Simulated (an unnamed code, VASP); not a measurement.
**Cross-check of HgH2 between VASP and the unnamed code**

One calculation is typed for both programs; each brings its own data sets. How far apart do they land? The cell is generated by rule, not measured, and may not be a known phase. The two relaxations start from unlike cells of this crystal (the structure described is the unnamed code's start), so only their ends are compared.

Calculated with the unnamed code; plane waves, with VASP 6.6.1 beside it; PBE.

The structure was built from a prototype and need not be the compound's stable phase.

### 1. The structure

It takes space group C2/m (No. 12, monoclinic). The conventional cell has a = 6.477 Å, b = 3.199 Å, c = 11.220 Å, α = 90.00°, β = 97.69°, γ = 90.00°. Hg has 2 H at 1.66 Å nearest. Nearest to Hg lie 4 H at 1.98 Å. H has 1 Hg at 1.66 Å nearest. Nearest to H lie 2 Hg at 1.98 Å. Farther neighbours are not listed.

Structure file:

```
Hg H
1.0
     3.23846   -1.59939    0.00000
     3.23846    1.59939    0.00000
    -1.50094    0.00000   11.11886
Hg H
2 4
Direct
  0.00000 0.00000 0.00000
  0.00000 0.00000 0.50000
  0.87776 0.87776 0.12100
  0.63485 0.63485 0.58009
  0.36515 0.36515 0.41991
  0.12224 0.12224 0.87900
```

### 2. VASP: relaxation of cell and atoms, PBE

The relaxed volume is the usual yardstick between codes: in a stiff, nearly cubic crystal its relative difference is about their pressure difference at one cell divided by the bulk modulus.

Lines of VASP's logs that name or quote its potential files are left out.

File INCAR:

```
SYSTEM = HgH2
PREC = Accurate
ENCUT = 500
EDIFF = 1E-07
NELM = 120
ISMEAR = 1
SIGMA = 0.15
LREAL = .FALSE.
ALGO = Normal
GGA = PE
NBANDS = 20
LORBIT = 11
LWAVE = .FALSE.
LCHARG = .FALSE.
ISIF = 3
IBRION = 2
NSW = 80
EDIFFG = -0.005
LASPH = .TRUE.
GGA_COMPAT = .FALSE.
NELMIN = 4
KPAR = 2
```

File POSCAR:

```
HgH2
1.0
    3.2256217684     -1.6026196211     -0.0242204029
    3.2256217684      1.6026196211     -0.0242204029
   -1.5802178639      0.0000000000     10.5680967586
Hg H
2 4
Direct
    0.0000000000      0.0000000000      0.0000000000
    0.0000000104      0.0000000104      0.5000000450
    0.8815033126      0.8815033126      0.1280270857
    0.6387978930      0.6387978930      0.5850814497
    0.3612021278      0.3612021278      0.4149186402
    0.1184967083      0.1184967083      0.8719730043
```

File KPOINTS:

```
Automatic mesh
0
Gamma
12 12 4
0 0 0
```

The projector-augmented-wave data sets are Hg and H (PBE family, release 64).

Launch:

```console
$ mpirun -np 2 vasp_std
```

Numbers of over 12 decimals in the logs are rounded to 6 here.

The log of the run:

```text
[banner, memory and clock lines left out]
running    2 mpi-ranks, on    1 nodes
 distrk:  each k-point on    1 cores,    2 groups
 distr:  one band on    1 cores,    1 groups

 POSCAR found type information on POSCAR HgH
 POSCAR found :  2 types and       6 ions
 LDA part: xc-table for (Slater+PW92), standard interpolation
 POSCAR, INCAR and KPOINTS ok, starting setup
 FFT: planning ... GRIDC
 FFT: planning ... GRID_SOFT
 FFT: planning ... GRID
 WAVECAR not read
 entering main loop
       N       E                     dE             d eps       ncg     rms          rms(c)
DAV:   1     0.169274508492E+03    0.16927E+03   -0.12661E+04  6568   0.118E+03
DAV:   2    -0.543916454312E+01   -0.17471E+03   -0.16670E+03  7028   0.292E+02
DAV:   3    -0.120523703762E+02   -0.66132E+01   -0.65731E+01  7604   0.602E+01
DAV:   4    -0.120863344573E+02   -0.33964E-01   -0.33925E-01  6900   0.422E+00
DAV:   5    -0.120864967899E+02   -0.16233E-03   -0.16233E-03  7448   0.267E-01    0.106E+01
DAV:   6    -0.109867330084E+02    0.10998E+01   -0.17647E+00  7476   0.151E+01    0.653E+00
DAV:   7    -0.108330387561E+02    0.15369E+00   -0.77400E-01  6988   0.518E+00    0.251E+00
DAV:   8    -0.108309864019E+02    0.20524E-02   -0.83930E-02  7000   0.279E+00    0.476E-01
DAV:   9    -0.108310585088E+02   -0.72107E-04   -0.36498E-03  7180   0.657E-01    0.256E-01
DAV:  10    -0.108314146106E+02   -0.35610E-03   -0.55089E-04  6684   0.181E-01    0.306E-02
DAV:  11    -0.108314217166E+02   -0.71060E-05   -0.26282E-05  7476   0.485E-02    0.120E-02
DAV:  12    -0.108314239595E+02   -0.22429E-05   -0.65798E-06  7096   0.173E-02    0.499E-03
DAV:  13    -0.108314243446E+02   -0.38508E-06   -0.13070E-06  7460   0.853E-03    0.144E-03
DAV:  14    -0.108314242038E+02    0.14074E-06   -0.21528E-07  6224   0.394E-03    0.849E-04
DAV:  15    -0.108314240290E+02    0.17489E-06   -0.12489E-07  6204   0.303E-03    0.508E-04
DAV:  16    -0.108314240502E+02   -0.21201E-07   -0.71087E-08  5688   0.216E-03
   1 F= -.10831424E+02 E0= -.10831888E+02  d E =-.108314E+02
 curvature:   0.00 expect dE= 0.000E+00 dE for cont linesearch  0.000E+00
 trial: gam= 0.00000 g(F)=  0.228E-05 g(S)=  0.179E-04 ort = 0.000E+00 (trialstep = 0.100E+01)
 search vector abs. value=  0.202E-04
 bond charge predicted
       N       E                     dE             d eps       ncg     rms          rms(c)
DAV:   1    -0.108315515735E+02   -0.12754E-03   -0.23692E-03  6972   0.506E-01    0.785E-02
DAV:   2    -0.108314476225E+02    0.10395E-03   -0.28509E-04  6972   0.204E-01    0.232E-02
DAV:   3    -0.108314414600E+02    0.61625E-05   -0.20322E-05  6892   0.392E-02    0.235E-02
DAV:   4    -0.108314411525E+02    0.30748E-06   -0.34017E-06  6876   0.156E-02    0.363E-03
DAV:   5    -0.108314409063E+02    0.24617E-06   -0.10312E-06  7176   0.112E-02    0.115E-03
DAV:   6    -0.108314409371E+02   -0.30773E-07   -0.77123E-08  3400   0.192E-03
   2 F= -.10831441E+02 E0= -.10831904E+02  d E =-.168870E-04
 trial-energy change:   -0.000017  1 .order   -0.000017   -0.000020   -0.000014
 step:   3.4490(harm=  3.4490)  dis= 0.00051  next Energy=   -10.831459 (dE=-0.349E-04)
 reached required accuracy - stopping structural energy minimisation
```

OUTCAR, selected parts (step 2):

```text
ion  position               nearest neighbor table
   1  0.000  0.000  0.000-   6 1.67   3 1.67
   2  0.000  0.000  0.500-   4 1.99   4 1.99   5 1.99   5 1.99
   3  0.882  0.882  0.128-   1 1.67
   4  0.639  0.639  0.585-   2 1.99   2 1.99
   5  0.361  0.361  0.415-   2 1.99   2 1.99
   6  0.118  0.118  0.872-   1 1.67

  LATTYP: Found a base centered monoclinic cell.
 ALAT       =     6.4514253993
 B/A-ratio  =     0.4968265219
 C/A-ratio  =     1.6563140360
 COS(beta)  =    -0.1553049369

 Subroutine GETGRP returns: Found  4 space group operations
 (whereof  4 operations were pure point group operations)

The static configuration has the point symmetry C_2h.

 Found    164 irreducible k-points:

   k-points           NKPTS =    164   k-points in BZ     NKDIM =    164   number of bands    NBANDS=     20

   dimension x,y,z NGX =    28 NGY =   28 NGZ =   80
   dimension x,y,z NGXF=    56 NGYF=   56 NGZF=  160

   ENCUT  =  500.0 eV  36.75 Ry    6.06 a.u.   6.57  6.57 19.48*2*pi/ulx,y,z

   NELECT =      28.0000    total number of electrons

 k-points in reciprocal lattice and weights: Automatic mesh
   0.00000000  0.00000000  0.00000000       0.002
   0.08333333 -0.00000000  0.00000000       0.007
   0.16666667 -0.00000000  0.00000000       0.007
   0.25000000  0.00000000  0.00000000       0.007
   0.33333333 -0.00000000  0.00000000       0.007
   0.41666667 -0.00000000  0.00000000       0.007
   0.50000000  0.00000000  0.00000000       0.003
   0.08333333  0.08333333  0.00000000       0.003
   0.16666667  0.08333333 -0.00000000       0.007
[...]
-0.41666667  0.41666667  0.50000000       0.003
   0.50000000  0.50000000  0.50000000       0.002

 average (electrostatic) potential at core
       1 -44.5578       2 -44.3058       3 -37.3333       4 -37.5680       5 -37.5679
       6 -37.3333

 E-fermi :  -0.9095

 k-point     1 :       0.0000    0.0000    0.0000
  band No.  band energies     occupation
    ...
     10      -7.2946      2.00000
     11      -7.1686      2.00000
     12      -7.0510      2.00000
     13      -4.5914      2.00000
     14      -3.7000      2.00000
     15       2.6349      0.00000
     16       4.3846      0.00000
     17       6.2613      0.00000
     18       6.3119      0.00000
     19       7.8028      0.00000
    ...

 k-point     2 :       0.0833   -0.0000    0.0000
  band No.  band energies     occupation
    ...
     10      -7.3567      2.00000
     11      -7.1469      2.00000
     12      -7.0294      2.00000
     13      -4.4409      2.00000
     14      -3.4560      2.00000
     15       2.7147      0.00000
     16       4.4164      0.00000
     17       5.8898      0.00000
     18       6.1671      0.00000
     19       7.2864      0.00000
    ...

 k-point     3 :       0.1667   -0.0000    0.0000
  band No.  band energies     occupation
    ...
     10      -7.4050      2.00000
     11      -7.0663      2.00000
     12      -6.9061      2.00000
     13      -4.0899      2.00000
     14      -2.7988      2.00000
     15       2.9405      0.00000
     16       4.4562      0.00000
     17       4.5183      0.00000
     18       5.6966      0.00000
     19       6.4872      0.00000
    ...

  Total       -0.0062882     -0.0112604     -0.0256218      0.0000000      0.0000000     -0.0112203
  in kB       -0.0923659     -0.1654009     -0.3763508      0.0000000      0.0000000     -0.1648118
  external PRESSURE =      -0.2113726 kB  Pullay stress =       0.0000000 kB

  energy-cutoff  :      500.00
  volume of cell :      109.08
      direct lattice vectors                 reciprocal lattice vectors
     3.225273639 -1.602266961 -0.024510522     0.155202100 -0.312057861  0.023224374
     3.225273639  1.602266961 -0.024510522     0.155202100  0.312057861  0.023224374
    -1.581017240  0.000000000 10.565502915     0.000720095  0.000000000  0.094755403

 POSITION                                       TOTAL-FORCE (eV/Angst)
 -----------------------------------------------------------------------------------
      4.86953      0.00000     10.51648        -0.000000      0.000000     -0.000000
     -0.79051      0.00000      5.28275        -0.000000      0.000000     -0.000000
      5.48379      0.00000      1.30960        -0.000225      0.000000      0.004295
      3.19572      0.00000      6.15025         0.004180      0.000000     -0.000230
      1.67381      0.00000      4.36623        -0.004180      0.000000      0.000230
     -0.61426      0.00000      9.20688         0.000225      0.000000     -0.004295
 -----------------------------------------------------------------------------------
    total drift:                               -0.000011      0.000000     -0.000359

  FREE ENERGIE OF THE ION-ELECTRON SYSTEM (eV)
  ---------------------------------------------------
  free  energy   TOTEN  =       -10.8314409371 eV

  energy  without entropy=      -10.8328311900  energy(sigma->0) =      -10.83190435

 reached required accuracy - stopping structural energy minimisation

 total charge
# of ion       s       p       d       tot
------------------------------------------
    1        0.913   0.416   9.278  10.607
    2        0.810   0.348   9.304  10.462
    3        0.516   0.014   0.000   0.529
    4        0.458   0.011   0.000   0.469
    5        0.458   0.011   0.000   0.469
    6        0.516   0.014   0.000   0.529
--------------------------------------------------
tot          3.671   0.814  18.582  23.066

[... 3 further parts left out ...]
```

The run keeps the 4 symmetry operations of its start, so it cannot find a distortion of lower symmetry.

### 3. The unnamed code: relaxation of cell and atoms, PBE

The unnamed code runs on its default PAW (the set named soft_2) files.

Its own start cell and the same functional, mesh and smearing now go to the unnamed code, which takes its cutoff from its data sets.

File input.yaml:

```yaml
crystal:
  lattice:
    - [3.2384548008, -1.5993897124, 0.0]
    - [3.2384548008, 1.5993897124, 0.0]
    - [-1.5009357436, 0.0, 11.1188593779]
  atoms:
    - { symbol: Hg, position: [0.0, 0.0, 0.0] }
    - { symbol: Hg, position: [0.0, 0.0, 0.5] }
    - { symbol: H, position: [0.8777606935, 0.8777606935, 0.1209955696] }
    - { symbol: H, position: [0.6348521541, 0.6348521541, 0.580090579] }
    - { symbol: H, position: [0.3651478459, 0.3651478459, 0.419909421] }
    - { symbol: H, position: [0.1222393065, 0.1222393065, 0.8790044304] }
kpoints:
  mp_grid: { grid: [12, 12, 4] }
hamiltonian:
  xc: pbe
scf:
  occupations: { method: methfessel_paxton, width: 0.15 }
output:
  forces: true
  stress: true
  eigenvalues: true
relax:
  adjacent_minimum: "off"
  f_tol: 0.001
  max_steps: 60
  cell: { stress_tol: 0.01 }
```

Launch:

```console
$ dft run input.yaml --threads 4 --pin off --max-ram 7168MiB --backend cpu --events-out ev --progress --plain --runs-dir out
```

The log of the run:

```text
Engine: dft, x86_64-unknown-linux-gnu
Pseudopotentials: kind: paw
Pseudopotential: Hg, paw, valence charge 20, recommended cutoff 420 eV (normal), Hg.paw
Pseudopotential: H, paw, valence charge 1, recommended cutoff 420 eV (normal), H.paw
Functional definition: PBE
  parameter kappa = 0.804
  parameter beta = 0.066725
  exchange = pbe_x(kappa = kappa, mu = beta*pi^2/3)
  correlation = pbe_c(beta = beta)
Crystal: 6 atoms, lattice volume = 115.181 Å³
Basis set: ecut = 420 eV, 2243 PW (Γ), exchange–correlation on 50×50×150 points (8 copies of the dense FFT grid, shifted against one another)
Bands: 28, of which v1, the nominal top of the filled ones, is band 22 counted from 1 (21 counted from 0)
Symmetry: 4 space group operations
Space group: C2/m (ITA 12), of the structure as read, at distance tolerance 4.9e-5 Å
k-points: 164 of 576
Non-local potential: Hg, projectors of the file, l = 0: 3, l = 1: 2, l = 2: 2, l = 3: 1
Non-local potential: H, projectors of the file, l = 0: 2, l = 1: 1
PAW form: soft (Blöchl's): semilocal exchange-correlation on the pseudo side does not see the compensation charge
PAW one-centre angular grid: Hg, 590 points (default); XC on 64 Gauss nodes
PAW one-centre angular grid: H, 110 points (default); XC on 64 Gauss nodes
Initial density: superposition of atomic densities (neutral atoms: chi_scale 0, normalization atom), corrected by the library's trained network
Initial wavefunctions: pseudopotential atomic-orbital guess
Functional: x = pbe(κ = 0.804, μ = 0.219515), c = pbe(β = 0.066725)
SCF iter   1: F=—  HF=-27687.412601 eV  |F-HF|=—  |Δ(HF+E_count)|=         —  Δρ=3.88e-3  dr2=2.32e-2  ethr=1.77e-3  ⟨swp⟩=5.8  Hψ=19301  notcnv=0
preconditioner: auto → LDOS  [insulator: Δε(μ)=0.127 eV  Ē_g=10.687 eV  σ=0.150 eV  W_gap=0.54  n_scr=28 (ndim 8)  ℏωp=18.3 eV  f_vac=0.318  D(μ)=0.39/eV (n_scr^D=2)  ε∞_Penn≈3.9  β→1.0]
SCF iter   2: F=—  HF=-27687.415948 eV  |F-HF|=—  |Δ(HF+E_count)|=   3.35e-3  S|Δr|=    0.00e0  Δρ=4.02e-3  dr2=2.80e-2  ethr=5.27e-5  ⟨swp⟩=2.1  Hψ=9490  notcnv=0  defer=181
SCF iter   3: F=—  HF=-27687.407513 eV  |F-HF|=—  |Δ(HF+E_count)|=   8.44e-3  S|Δr|=    0.00e0  Δρ=1.71e-3  dr2=3.47e-3  ethr=5.27e-5  ⟨swp⟩=2.0  Hψ=7607  notcnv=0  defer=181
SCF iter   4: F=—  HF=-27687.406349 eV  |F-HF|=—  |Δ(HF+E_count)|=   1.16e-3  S|Δr|=    0.00e0  Δρ=1.68e-4  dr2=5.11e-5  ethr=7.89e-6  ⟨swp⟩=2.1  Hψ=8128  notcnv=0  defer=111
SCF iter   5: F=—  HF=-27687.406329 eV  |F-HF|=—  |Δ(HF+E_count)|=   2.04e-5  S|Δr|=    0.00e0  Δρ=4.34e-5  dr2=1.90e-6  ethr=1.16e-7  ⟨swp⟩=2.1  Hψ=6571  notcnv=0  defer=111
SCF iter   6: F=—  HF=-27687.406329 eV  |F-HF|=—  |Δ(HF+E_count)|=   3.52e-7  S|Δr|=    0.00e0  Δρ=1.16e-5  dr2=1.35e-7  ethr=4.33e-9  ⟨swp⟩=2.0  Hψ=7623  notcnv=0  defer=111
SCF iter   7: F=-27687.406329 eV  HF=-27687.406329 eV  |F-HF|=7.37e-9  |Δ(HF+E_count)|=   7.19e-9  S|Δr|=    0.00e0  Δρ=2.53e-6  dr2=3.59e-9  ethr=2.27e-10  ⟨swp⟩=9.4  Hψ=19840  notcnv=0
SCF 1 converged in 7 iterations: F = -27687.406329 eV  dr2 = 3.59e-9
  greatest PAW one-centre occupation: 1.000 electrons in one spin orbital (limit 2), on the Hg atom at site 0 (counted from 0), in its partial waves of l = 0
relax step   1: F+E_penalty+E_count = -27687.40632875 eV  Δ(F+E_penalty+E_count) = +0.000e0 eV  max|allowed force component| = 6.397e-4 eV/Å  Δτ_max = 0.0000 Å  P = -0.004 GPa  Ω = 115.181 Å³  (7 SCF iters, dr2 threshold 1.00e-7 eV, accepted)
[...]
relax step  19: F+E_penalty+E_count = -27687.40737983 eV  Δ(F+E_penalty+E_count) = +1.141e-4 eV  max|allowed force component| = 4.925e-4 eV/Å  Δτ_max = 0.0058 Å  P = +0.000 GPa  Ω = 112.808 Å³  energy of the carried Pulay correction = +5.360e-4 eV  (7 SCF iters, dr2 threshold 2.59e-10 eV, accepted)
[...]
relax step  20: F+E_penalty+E_count = -27687.40736203 eV  Δ(F+E_penalty+E_count) = +1.780e-5 eV  max|allowed force component| = 5.368e-4 eV/Å  Δτ_max = 0.0015 Å  P = +0.001 GPa  Ω = 112.836 Å³  energy of the carried Pulay correction = +5.182e-4 eV  (7 SCF iters, accepted)
[...]
relax step  21: F+E_penalty+E_count = -27687.40689004 eV  Δ(F+E_penalty+E_count) = +4.720e-4 eV  max|allowed force component| = 5.617e-4 eV/Å  Δτ_max = 0.0000 Å  P = +0.000 GPa  Ω = 112.836 Å³  stress off target by 6.05e-3 GPa  SCF on the basis re-selected at this cell (its energy is not comparable with the rows above)  (7 SCF iters)
basis re-selected at this cell: Δ(F+E_penalty+E_count) = +4.720e-4 eV, ΔP = -0.001 GPa vs the last step (what re-selecting the basis moved, of the pressure what is left beyond the Pulay correction that the steps carried, after the strain that the cell walked since its last selection, with what the two solves' SCF thresholds leave and, on support functions, any second-order correction that the steps lacked; it is no m [...]
SCF converged after 7 iterations
Stability not checked: this state was not tested for a lower state beside it, because cold or Methfessel-Paxton smearing, or corrected tetrahedra, fill the levels in a way that the test cannot read (fill_not_monotonic; see scf.lower_state_search)
Free energy (F): -27687.406890 eV
Harris-Foulkes:  -27687.406890 eV  (|F-HF|=1.46e-11)
Internal energy: -27687.408387 eV  (E = F + TS)
E sigma→0 (E₀):  -27687.407264 eV
Entropy (-TS):   0.001497 eV (0.250 meV/atom)
Fermi energy:    4.141270 eV
Step filling:    the computed levels leave a gap of 0.0034 eV = 0.0 smearing widths at the electron count; against every level under it full and every level over it empty, smearing changes F+E_penalty+E_count by -0.407 meV and its σ→0 estimate by -0.781 meV
--- Per-component energies (eV) ---
  E_band       = -1210.105825
  E_kinetic    = 1256.972977
  E_local      = -8527.711016  (includes V_loc(G=0)·N_el)
  E_nonlocal   = 147.557064
  E_hartree    = 3682.360035
  E_xc         = -474.975805
  E_vxc        = -568.501755  (∫ρ·V_xc dr)
  E_paw        = -19889.118692  (= ΣΔE_a)
  E_vpaw       = -883.140653  (= ΣTr[D̂ρ^β])
  E_aug_tail   = -0.002503  (compensation charges beyond the density's cutoff)
  E_ewald      = -3882.490448
  E_smearing   = 0.001497  (= −TS)
  E_closure    = 0.000000  (closes the sum)
  Σ components = -27687.406890   (vs F -27687.406890, Δ=0.00e0)
--- Forces (eV/Å), atoms counted from 1 ---
  atom   1  Hg    -0.00000000    -0.00000000     0.00000000
  atom   2  Hg     0.00000000     0.00000000     0.00000000
  atom   3  H     -0.00030406     0.00000000     0.00049015
  atom   4  H      0.00056170    -0.00000000     0.00055629
  atom   5  H     -0.00056170     0.00000000    -0.00055629
  atom   6  H      0.00030406    -0.00000000    -0.00049015
  max |Σ_I F_I| component: 1.24e-28 eV/Å
--- Stress (GPa, compression-positive) ---
        0.001969      -0.000000      -0.004999
       -0.000000      -0.001125      -0.000000
       -0.004999      -0.000000      -0.000073
  P = ⅓ Tr σ = 0.0003 GPa (0.003 kbar)
--- Band table (eV; the first three rows and the last of 164) ---
  k-point 0: bands = [... 18 lower, -2.1375, -2.0376, 0.4864, 1.2448, 7.6317, 9.1534, 11.1079, 11.1607, ... 2 higher]
  k-point 1: bands = [... 18 lower, -2.1292, -2.0510, 0.5512, 1.1720, 7.7102, 9.2120, 10.6525, 11.3948, ... 2 higher]
  k-point 2: bands = [... 18 lower, -2.1168, -2.0685, 0.6351, 1.0800, 7.7918, 9.3033, 10.3324, 11.4608, ... 2 higher]
  k-point 163: bands = [... 18 lower, 0.0623, 0.2521, 0.3094, 0.5696, 5.9617, 5.9720, 7.3490, 8.1656, ... 2 higher]
--- Relaxed structure (19 steps of the walk, 18 accepted, 2 SCFs on fresh bases) ---
  F+E_penalty+E_count = -27687.40689004 eV   max|allowed force component| = 5.617e-4 eV/Å   (the final SCF, on the basis selected at the relaxed cell)
  cell:  # Å, volume = 112.8361 Å³
    - [3.238262, -1.599509, -0.105037]
    - [3.238262, 1.599509, -0.105037]
    - [-1.861480, 0.0, 10.952676]
  atoms:
    - { symbol: Hg, position: [2.2196932474447345e-19, 2.2196932474447345e-19, 0] }
    - { symbol: Hg, position: [0.0, 0.0, 0.500000] }
    - { symbol: H, position: [0.891845, 0.891845, 0.123496] }
    - { symbol: H, position: [0.644101, 0.644101, 0.581775] }
    - { symbol: H, position: [0.355899, 0.355899, 0.418225] }
    - { symbol: H, position: [0.108155, 0.108155, 0.876504] }
```

It took 81 s on 4 threads of Intel Xeon Platinum 8488C (Sapphire Rapids), shared host; peak memory 0.77 GiB.

In the SCF lines HF is the Harris–Foulkes energy and dr2 the Hartree energy of the density residual, in eV; the loop may stop once dr2 is under the threshold and the program's other checks hold. Hψ counts applications of the Hamiltonian.

### 4. Side by side

Known differences besides the potentials themselves: the data sets hold 44 valence electrons in the unnamed code (on its default PAW (the set named soft_2) files) and 28 in VASP; the cutoff is 420 eV in the unnamed code and 500 eV in VASP; the unnamed code adds a Pulay correction to the stress that steers its cell, VASP none. Total energies have different zeros and are not compared.

Both answers:

| quantity | unnamed code | VASP | difference |
| --- | --- | --- | --- |
| volume (Å³) | 112.84 | 109.08 | +3.45 % |
| edge a after relaxation, in the typed setting (Å) | 3.613 | 3.601 | +0.33 % |
| edge c after relaxation, in the typed setting (Å) | 11.110 | 10.683 | +3.99 % |

### 5. Summary of results

```json
{
  "difference in edge c after relaxation, in the typed setting (relaxation of cell and atoms, PBE)": "4.0 %"
}
```

In words: The difference in edge c after relaxation, in the typed setting is 4.0 % (relaxation of cell and atoms, PBE), beyond the 1.2 % picked in this series as the mark of a large difference, as far as the stopping tolerances let one tell. The data sets hold unlike numbers of valence electrons (44 in the unnamed code and 28 in VASP), so part of the differences may come from the potentials. What causes the difference of the relaxation of cell and atoms, PBE pair stays open here. How closely two codes agree says nothing of how well the functional describes the real material.

[Lines on the potential files, build, host, timing and source positions are cut from VASP's logs without a mark.]

[Logs are printed without paths, hosts, clocks, repeated set-up lines and the standing remarks that a program may print on its own settings, such as how far it seeks lower states.]

[Hosts, paths, dates, database ids (printed as entryN), source tags and the programs' standing remarks are cut or masked in the printed files.]

[VASP runs that did not converge can be left out without a line of their own.]
